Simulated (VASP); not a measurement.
```xyz
2
Lattice="2.8529 0.0000 0.0000 -1.4264 2.4707 0.0000 0.0000 0.0000 2.8951" Properties=species:S:1:pos:R:3 pbc="T T T"
N     -1.4264     2.4707     0.0000
W      0.0000     1.6471     1.4476
```

Method: r2SCAN+rVV10, VASP's PBE PAW potentials (set 64) (plane waves; VASP). Numerical set-up: 520 eV cut-off, 16×16×14 Γ-centred mesh, tetrahedra with Blöchl corrections, potentials N W_sv.

Unless said otherwise, spin-orbit coupling is left out, though it shifts the bands of the heavy elements here.

### Question
What does the run give for the energy per atom (σ→0), band gap (over mesh and band path) with the smallest direct gap where there is one?

### Answer

```json
{
  "band gap (over mesh and band path)": "none (metal, semimetal or under 0.01 eV)",
  "energy per atom (σ→0)": "-30.258 eV/atom"
}
```

The structure comes from a measured WN entry (P-6m2) of the Crystallography Open Database, whose conditions weren't checked. It was relaxed first. The electron count is odd and the run is not spin-polarised, which forces a metal.
